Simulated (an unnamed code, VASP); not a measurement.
# Hg33Se8S25 in two plane-wave programs, part 3 of 3

Wanted: the spread between two codes on one cell, functional and k mesh. Of the first pair: The structure shown is frame 16 of the unnamed code's trajectory.

VASP 6.6.1 and the unnamed code.

So far. Step 6 (VASP: single point, LDA, pair 2): The run ends at a pressure of -1.30 GPa, with forces up to 3.1 eV/Å.

### Step 9. VASP: single point, LDA, pair 3

Level of this step: LDA; plane waves and PAW (Hg, S, Se) (VASP).

The same cell, functional (in two slightly different forms), mesh and smearing now go to VASP, with its own data sets.

Contents of INCAR:

```
SYSTEM = Hg33Se8S25
PREC = Accurate
ENCUT = 400
EDIFF = 1E-06
NELM = 120
ISMEAR = -1
SIGMA = 0.05
LREAL = Auto
ALGO = Normal
GGA = PW92
NBANDS = 344
LORBIT = 11
LWAVE = .FALSE.
LCHARG = .FALSE.
ISIF = 2
LASPH = .TRUE.
GGA_COMPAT = .FALSE.
NCORE = 2
```

Contents of POSCAR:

```
Hg33Se8S25
1.0
   12.0340000000      0.0000000000      0.0000000000
    0.0000000000     12.0340000000      0.0000000000
    0.0000000000      0.0000000000     12.0340000000
Hg S Se
33 25 8
Direct
    0.9840950640      0.5343443577      0.3729350175
    0.6758102044      0.6703340535      0.8041548945
    0.5357570218      0.6219378428      0.4437427289
    0.7722453050      0.8031494100      0.2458866545
    0.1916486621      0.7192704005      0.5039637693
    0.7304803058      0.0532740568      0.9347266079
    0.9522020941      0.3182482965      0.7527173010
    0.1006647831      0.2949975071      0.4519278710
    0.1491440917      0.0173757687      0.5518697025
    0.5527837793      0.8180405518      0.9792338375
    0.2539222204      0.5093900615      0.7892886821
    0.3197689879      0.5252368290      0.0775386405
    0.1156307130      0.0261425960      0.2669436596
    0.0406514875      0.4531992687      0.0661957786
    0.6642762174      0.1465514376      0.6830646502
    0.1732674090      0.9180073126      0.8496260595
    0.9900199435      0.6547864384      0.7631793252
    0.4520275885      0.0303972079      0.3918397873
    0.0077031743      0.0940668107      0.0320425461
    0.0779541300      0.7387069968      0.0510719628
    0.7160378926      0.3679740735      0.0123815855
    0.8531992687      0.1953382084      0.4283363803
    0.6734252950      0.1197357487      0.2051437593
    0.7829815523      0.4593485125      0.5986538142
    0.4122652485      0.0744058501      0.0372029250
    0.3664700017      0.8361475819      0.2150407180
    0.5391141765      0.4790177829      0.7170599967
    0.5709323583      0.3456290510      0.3469669270
    0.4680239322      0.9331976068      0.6475652318
    0.3157055011      0.2831809872      0.1989778960
    0.3579857072      0.2457287685      0.5826408509
    0.2633455210      0.2571381087      0.8508974572
    0.8778793419      0.8547282699      0.5674090078
    0.8191291341      0.1715140435      0.0884577032
    0.8512464683      0.6390809373      0.9178660462
    0.6625477813      0.1252949975      0.4576450058
    0.8598554097      0.5380422137      0.0521771647
    0.0671181652      0.2563486787      0.9285275054
    0.7557005152      0.8763918896      0.0518198438
    0.6846933688      0.6211650324      0.3067392388
    0.4731012132      0.4488449393      0.5177164700
    0.1843028087      0.4319428287      0.1881003823
    0.9614176500      0.3215971414      0.3191789929
    0.2664035234      0.1617417318      0.3748130297
    0.5338208410      0.9917899285      0.2094731594
    0.6002160545      0.8681901280      0.8033903939
    0.1109107529      0.7929699186      0.6831643676
    0.2188133621      0.3650074788      0.6643260761
    0.1715389729      0.6077530331      0.9323583181
    0.1464600299      0.5343028087      0.4959946817
    0.4584095064      0.6749542962      0.1286853914
    0.9955958119      0.8966428453      0.9743559914
    0.9912830314      0.4984128303      0.6436180821
    0.9760678079      0.7060495263      0.2364301147
    0.9870034901      0.1619910254      0.5845936513
    0.7493684560      0.6755359814      0.5956955293
    0.7581685225      0.4639521356      0.3918148579
    0.7885823500      0.9876848928      0.7102376600
    0.2924879508      0.0567392388      0.7160545122
    0.3937759681      0.7931111850      0.4821007146
    0.7371863055      0.3439089247      0.7711068639
    0.2222369952      0.9514791424      0.0896792421
    0.5281784943      0.2986870533      0.1614093402
    0.4333056340      0.3901778295      0.9005401363
    0.5528336380      0.1432275220      0.8859647665
    0.0317600133      0.8707079940      0.4238158551
```

Contents of KPOINTS:

```
Automatic mesh
0
Gamma
1 1 1
0 0 0
```

The projector-augmented-wave data sets are Hg, S and Se (LDA family, release 64).

The run is started by

```sh
$ mpirun -np 8 vasp_gam
```

What it wrote:

```text
[... set-up lines as in an earlier step ...]
 entering main loop
       N       E                     dE             d eps       ncg     rms          rms(c)
DAV:   1     0.519292225106E+04    0.51929E+04   -0.27389E+05   688   0.136E+03
DAV:   2     0.276010986353E+03   -0.49169E+04   -0.47462E+04   752   0.386E+02
DAV:   3    -0.172349506175E+03   -0.44836E+03   -0.43664E+03   800   0.107E+02
DAV:   4    -0.187420775509E+03   -0.15071E+02   -0.14808E+02   760   0.174E+01
[...]
DAV:  16    -0.170043173453E+03    0.92070E-05   -0.53146E-05   768   0.165E-02    0.213E-02
DAV:  17    -0.170043172298E+03    0.11555E-05   -0.11766E-05   680   0.713E-03    0.105E-02
DAV:  18    -0.170043172382E+03   -0.84285E-07   -0.20734E-06   448   0.265E-03
   1 F= -.17004317E+03 E0= -.16996362E+03  d E =-.159106E+00
```

Hardware: 8 MPI ranks of AMD EPYC 7R43 (Zen 3), shared host.

OUTCAR, selected parts (step 9):

```text
  Total       -0.6475466     -5.0464674    -10.0123251     -4.2920751      1.5183710      2.7571246
  in kB       -0.5953215     -4.6394664     -9.2048243     -3.9459163      1.3959134      2.5347606
  external PRESSURE =      -4.8132041 kB  Pullay stress =       0.0000000 kB

 POSITION                                       TOTAL-FORCE (eV/Angst)
 -----------------------------------------------------------------------------------
     11.84260      6.43030      4.48790        -0.256263      0.539569     -0.913072
      8.13270      8.06680      9.67720        -0.302405     -0.343725     -1.084916
      6.44730      7.48440      5.34000        -0.047620      1.146195      0.152176
      9.29320      9.66510      2.95900         0.444647     -0.392438     -0.707185
      2.30630      8.65570      6.06470         0.452160      1.099115      0.057636
      8.79060      0.64110     11.24850         0.674478     -0.712585      0.074996
     11.45880      3.82980      9.05820         0.720153     -0.719986     -0.023700
      1.21140      3.55000      5.43850         1.237230     -0.427361      1.114602
      1.79480      0.20910      6.64120        -0.509741     -0.342727      0.163132
      6.65220      9.84430     11.78410        -0.741160     -1.179767      2.173379
      3.05570      6.13000      9.49830         0.618665      0.012324     -0.347180
      3.84810      6.32070      0.93310         1.065693      0.864271     -0.614105
      1.39150      0.31460      3.21240        -0.000096      0.079797      0.485576
      0.48920      5.45380      0.79660        -0.892183     -0.239195     -1.137423
[...]
-----------------------------------------------------------------------------------
    total drift:                                0.002929      0.004328     -0.019558

  FREE ENERGIE OF THE ION-ELECTRON SYSTEM (eV)
  ---------------------------------------------------
  free  energy   TOTEN  =      -170.0431723821 eV

  energy  without entropy=     -169.8840664473  energy(sigma->0) =     -169.96361941

[... 2 parts as in an earlier step ...]

[... 1 further part left out ...]
[key lines of the parts left out:]
E-fermi :   2.0955
```

The run ends at a pressure of -0.48 GPa, with forces up to 2.6 eV/Å.

### Step 10. Differences

What differs besides the data sets and the points named for the pairs above, as far as they apply: the data sets hold 938 valence electrons in the unnamed code (on its default PAW (the set named soft_2) files) and 594 in VASP. Total energies have different zeros and are not compared.

Forces on 9 of the 66 atoms, those with the largest forces and the largest differences (eV/Å; atoms numbered as in POSCAR):

```csv
atom,"unnamed code x, y, z","VASP x, y, z"
Hg8,"1.162, -0.432, 1.061","1.237, -0.427, 1.115"
Hg10,"-0.693, -1.161, 2.057","-0.741, -1.180, 2.173"
Hg28,"0.299, 0.528, 2.234","0.337, 0.541, 2.363"
S35,"-0.071, 0.543, -0.117","-0.062, 0.454, 0.063"
S37,"-0.595, -0.511, -0.017","-0.675, -0.381, -0.119"
S45,"-1.051, -1.261, -0.134","-1.102, -1.368, -0.178"
S46,"0.024, 0.398, -1.494","0.045, 0.446, -1.597"
S52,"-0.929, 1.144, -1.110","-1.003, 1.177, -1.163"
Se63,"-0.145, -0.168, -1.574","-0.145, -0.174, -1.736"
```

The forces differ by 47 meV/Å r.m.s., which is 7.4 % of the r.m.s. force of 0.634 eV/Å (both taken over all components).

### Step 11. Outcome

```
r.m.s. force difference (single point, LDA, pair 1) : 5.5 % of the r.m.s. force
r.m.s. force difference (single point, LDA, pair 2) : 6.3 % of the r.m.s. force
r.m.s. force difference (single point, LDA, pair 3) : 7.4 % of the r.m.s. force
```

In words: The r.m.s. force difference is 7.4 % of the r.m.s. force (single point, LDA, pair 3), beyond the 3 % picked in this series as the mark of a large difference. The data sets hold unlike numbers of valence electrons (938 in the unnamed code and 594 in VASP), so part of the differences may come from the potentials. What causes the difference of the single point, LDA, pair 1 pair stays open here. What causes the difference of the single point, LDA, pair 2 pair stays open here. What causes the difference of the single point, LDA, pair 3 pair stays open here. How closely two codes agree says nothing of how well the functional describes the real material.

[Lines on the potential files, build, host, timing and source positions are cut from VASP's logs without a mark.]

[Logs are printed without paths, hosts, clocks, repeated set-up lines and the standing remarks that a program may print on its own settings, such as how far it seeks lower states.]

[Hosts, paths, dates, database ids (printed as entryN), source tags and the programs' standing remarks are cut or masked in the printed files.]

[VASP runs that did not converge can be left out without a line of their own.]
